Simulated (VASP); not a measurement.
Consider the following.

```xyz
3
Lattice="0.0000 3.5228 3.5228 3.5228 0.0000 3.5228 3.5228 3.5228 0.0000" Properties=species:S:1:pos:R:3 pbc="T T T"
Sr     0.0000     0.0000     0.0000
Cl     1.7614     1.7614     1.7614
Cl     5.2842     5.2842     5.2842
```

These are PBE GGA, VASP's PBE PAW potentials (set 64) (plane waves; VASP) values and carry that method's errors. Run with 480 eV cut-off, 6×6×6 Γ-centred mesh, Gaussian smearing of 0.050 eV, potentials Sr_sv Cl.

Each row applies one change to this cell, which was relaxed at other settings and keeps the small stress of the first row; at a fixed cut-off the stress holds a Pulay part, so it need not integrate to ΔE exactly. Stress is in GPa, positive when the cell is compressed; gaps are those on the k-mesh, and 0.00 means metallic.

```tsv
change	ΔE (meV/atom)	σxx	σyy	σzz	largest shear component, with its sign (GPa)	largest force (eV/Å)	gap (eV)
none	0.0	-0.02	-0.02	-0.02	0.00	0.000	5.22
isotropic strain of +3.0 %	21.6	-2.48	-2.48	-2.48	0.00	0.000	4.89
uniaxial strain of -1.0 % along z	0.7	0.16	0.16	0.66	0.00	0.000	5.22
shear strain γ_yz = +1.5 % with the ions relaxed	0.2	-0.02	-0.02	-0.02	-0.14	0.008	5.22
biaxial strain of -3.0 % in the xy plane	15.5	2.89	2.89	1.26	0.00	0.000	5.35
uniaxial strain of -3.0 % along y	(withheld)	(withheld)	(withheld)	(withheld)	(withheld)	(withheld)	(withheld)
shear strain γ_xy = +4.0 %	1.8	0.04	0.04	0.05	-0.50	0.081	5.23
biaxial strain of -1.5 % in the xy plane	(withheld)	(withheld)	(withheld)	(withheld)	(withheld)	(withheld)	(withheld)
uniaxial strain of -4.0 % along y	10.9	0.78	2.96	0.78	0.00	0.000	5.15
```

### Question
Fill in the missing entries.

### Answer

- uniaxial strain of -3.0 % along y, ΔE (meV/atom): 6.1
- uniaxial strain of -3.0 % along y, σxx: 0.56
- uniaxial strain of -3.0 % along y, σyy: 2.15
- uniaxial strain of -3.0 % along y, σzz: 0.56
- uniaxial strain of -3.0 % along y, largest shear component, with its sign (GPa): 0.00
- uniaxial strain of -3.0 % along y, largest force (eV/Å): 0.000
- uniaxial strain of -3.0 % along y, gap (eV): 5.18
- biaxial strain of -1.5 % in the xy plane, ΔE (meV/atom): 3.9
- biaxial strain of -1.5 % in the xy plane, σxx: 1.33
- biaxial strain of -1.5 % in the xy plane, σyy: 1.33
- biaxial strain of -1.5 % in the xy plane, σzz: 0.55
- biaxial strain of -1.5 % in the xy plane, largest shear component, with its sign (GPa): 0.00
- biaxial strain of -1.5 % in the xy plane, largest force (eV/Å): 0.000
- biaxial strain of -1.5 % in the xy plane, gap (eV): 5.30

Failed runs are left out, and for metals the shear rows, which the mesh's noise covers.

The compound is SrCl2 in the fluorite structure.
